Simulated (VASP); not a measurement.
Level of theory: PBEsol GGA with spin-orbit coupling, VASP's PBE PAW potentials (set 64) (plane waves; VASP).

A VASP calculation is set up with these files.

**POSCAR**
```
GeRh
5.6863140
  1.0000000000   0.0000000000   0.0000000000
  0.0000000000   0.5806599847   0.0000000000
  0.0000000000   0.0000000000   1.1383469151
Ge Rh
4 4
Direct
  0.8082600000   0.7500000000   0.4364300000
  0.1917400000   0.2500000000   0.5635700000
  0.6917400000   0.2500000000   0.9364300000
  0.3082600000   0.7500000000   0.0635700000
  0.9954400000   0.7500000000   0.7966200000
  0.0045600000   0.2500000000   0.2033800000
  0.5045600000   0.2500000000   0.2966200000
  0.4954400000   0.7500000000   0.7033800000
```

### INCAR
```
ALGO = Normal
EDIFF = 1E-6
ENCUT = 300
GGA = PS
GGA_COMPAT = .FALSE.
ISIF = 2
ISMEAR = 0
LASPH = .TRUE.
LCHARG = .FALSE.
LMAXMIX = 4
LNONCOLLINEAR = .TRUE.
LORBIT = 11
LREAL = .FALSE.
LSORBIT = .TRUE.
LWAVE = .FALSE.
MAGMOM = 0.0 0.0 0.0 0.0 0.0 0.0 0.0 0.0 0.0 0.0 0.0 0.0 0.0 0.0 0.0 0.0 0.0 0.0 0.0 0.0 0.0 0.0 0.0 0.0
NELM = 100
PREC = Accurate
SIGMA = 0.1
SYSTEM = GeRh
```

**KPOINTS**
```
Automatic mesh
0
Gamma
3 6 3
0 0 0
```

POTCAR, in this order: Ge_d Rh_pv (PBE.64 set). Program: vasp_ncl.

The run wrote:

**OSZICAR**
```
       N       E                     dE             d eps       ncg     rms          rms(c)
DAV:   1     0.174848960292E+04    0.17485E+04   -0.36167E+04  5752   0.317E+03
DAV:   2     0.246686030316E+03   -0.15018E+04   -0.14555E+04  4416   0.922E+02
DAV:   3    -0.368590952678E+02   -0.28355E+03   -0.26869E+03  4534   0.256E+02
DAV:   4    -0.588640545972E+02   -0.22005E+02   -0.21181E+02  5062   0.788E+01
DAV:   5    -0.595464766428E+02   -0.68242E+00   -0.67713E+00  4894   0.144E+01    0.206E+01
DAV:   6    -0.581870831276E+02    0.13594E+01   -0.10708E+01  4924   0.169E+01    0.697E+00
DAV:   7    -0.576982248726E+02    0.48886E+00   -0.23028E+00  4730   0.105E+01    0.567E+00
DAV:   8    -0.575839587380E+02    0.11427E+00   -0.37715E-01  4720   0.314E+00    0.120E+00
DAV:   9    -0.575810207502E+02    0.29380E-02   -0.30605E-02  5348   0.127E+00    0.440E-01
DAV:  10    -0.575800262983E+02    0.99445E-03   -0.22476E-03  5718   0.416E-01    0.225E-01
DAV:  11    -0.575799324544E+02    0.93844E-04   -0.99360E-04  5276   0.265E-01    0.528E-02
DAV:  12    -0.575799332677E+02   -0.81328E-06   -0.14834E-04  4538   0.990E-02    0.141E-02
DAV:  13    -0.575799343354E+02   -0.10676E-05   -0.44507E-06  4548   0.140E-02    0.585E-03
DAV:  14    -0.575799341838E+02    0.15157E-06   -0.84210E-07  2802   0.609E-03
   1 F= -.57579934E+02 E0= -.57562092E+02  d E =-.356835E-01  mag=     0.0000     0.0000     0.0000
```

**OUTCAR**
```
------------------------ aborting loop because EDIFF is reached ----------------------------------------
  FORCE on cell =-STRESS in cart. coord.  units (eV):
  Direction    XX          YY          ZZ          XY          YZ          ZX
  --------------------------------------------------------------------------------------
  Total       -4.3593374     -3.1288840     -4.0712885      0.0000000      0.0000000      0.0000000
  in kB      -57.4701083    -41.2487691    -53.6726965      0.0000000      0.0000000      0.0000000
  external PRESSURE =     -50.7971913 kB  Pullay stress =       0.0000000 kB
  volume of cell :      121.53
      direct lattice vectors                 reciprocal lattice vectors
     5.686314000  0.000000000  0.000000000     0.175860848  0.000000000  0.000000000
     0.000000000  3.301815000  0.000000000     0.000000000  0.302863728  0.000000000
     0.000000000  0.000000000  6.472998000     0.000000000  0.000000000  0.154487920
 POSITION                                       TOTAL-FORCE (eV/Angst)
 -----------------------------------------------------------------------------------
      4.59602      2.47636      2.82501        -0.004645     -0.000000     -0.064914
      1.09029      0.82545      3.64799         0.004645      0.000000      0.064914
      3.93345      0.82545      6.06151         0.004645     -0.000000     -0.064914
      1.75286      2.47636      0.41149        -0.004645     -0.000000      0.064914
      5.66038      2.47636      5.15652         0.031314      0.000000      0.046807
      0.02593      0.82545      1.31648        -0.031314      0.000000     -0.046807
      2.86909      0.82545      1.92002        -0.031314     -0.000000      0.046807
      2.81723      2.47636      4.55298         0.031314      0.000000     -0.046807
 -----------------------------------------------------------------------------------
    total drift:                               -0.000000      0.000000      0.000000
  FREE ENERGIE OF THE ION-ELECTRON SYSTEM (eV)
  ---------------------------------------------------
  free  energy   TOTEN  =       -57.5799341838 eV

  energy  without entropy=      -57.5442506478  energy(sigma->0) =      -57.56209242

 total charge

# of ion       s       p       d       tot
------------------------------------------
    1        1.118   1.186  10.109  12.412
    2        1.118   1.186  10.109  12.412
    3        1.118   1.186  10.109  12.412
    4        1.118   1.186  10.109  12.412
    5        0.342   6.280   7.273  13.895
    6        0.342   6.280   7.273  13.895
    7        0.342   6.280   7.273  13.895
    8        0.342   6.280   7.273  13.895
--------------------------------------------------
tot          5.840  29.862  69.526 105.229

 magnetization (x)

# of ion       s       p       d       tot
------------------------------------------
    1       -0.000   0.000   0.000  -0.000
    2        0.000   0.000   0.000   0.000
    3        0.000   0.000  -0.000  -0.000
    4        0.000   0.000   0.000   0.000
    5        0.000   0.000   0.000   0.000
    6        0.000   0.000   0.000   0.000
    7        0.000   0.000   0.000   0.000
    8        0.000  -0.000   0.000  -0.000
--------------------------------------------------
tot          0.000   0.000   0.000   0.000

 magnetization (y)

# of ion       s       p       d       tot
------------------------------------------
    1        0.000   0.000  -0.000  -0.000
    2        0.000   0.000  -0.000  -0.000
    3       -0.000  -0.000   0.000   0.000
    4       -0.000  -0.000   0.000   0.000
    5       -0.000  -0.000  -0.000  -0.000
    6       -0.000  -0.000  -0.000  -0.000
    7        0.000   0.000   0.000   0.000
    8        0.000   0.000   0.000   0.000
--------------------------------------------------
tot          0.000   0.000   0.000   0.000

 magnetization (z)

# of ion       s       p       d       tot
------------------------------------------
    1        0.000   0.000   0.000   0.000
    2        0.000   0.000   0.000   0.000
    3        0.000   0.000   0.000   0.000
    4        0.000   0.000   0.000   0.000
    5        0.000   0.000   0.000   0.000
    6       -0.000   0.000   0.000  -0.000
    7        0.000   0.000   0.000   0.000
    8        0.000   0.000   0.000   0.000
--------------------------------------------------
tot          0.000   0.000   0.000   0.000

 Ion:    1  E_soc:     -0.0186646

 Ion:    2  E_soc:     -0.0186646

 Ion:    3  E_soc:     -0.0186646

 Ion:    4  E_soc:     -0.0186646

 Ion:    5  E_soc:     -0.3007477

 Ion:    6  E_soc:     -0.3007477

 Ion:    7  E_soc:     -0.3007477

 Ion:    8  E_soc:     -0.3007477
```
(Selected blocks of OUTCAR.)

At this cut-off the stress carries a Pulay error, which pulls relaxed volumes low.

The structure comes from a computed database's GeRh entry; how it stands against other phases isn't given here. The cell was not relaxed at this level. The k-mesh is coarse (spacing up to 0.37 per Å, 2π included), so the numbers may not be converged in it. The run is one of a series of settings (GGA_COMPAT = .FALSE., LNONCOLLINEAR = .TRUE., LSORBIT = .TRUE., MAGMOM = 0.0 0.0 0.0 0.0 0.0 0.0 0.0 0.0 0.0 0.0 0.0 0.0 0.0 0.0 0.0 0.0 0.0 0.0 0.0 0.0 0.0 0.0 0.0 0.0, program vasp_ncl against the base run), some of them coarse on purpose.
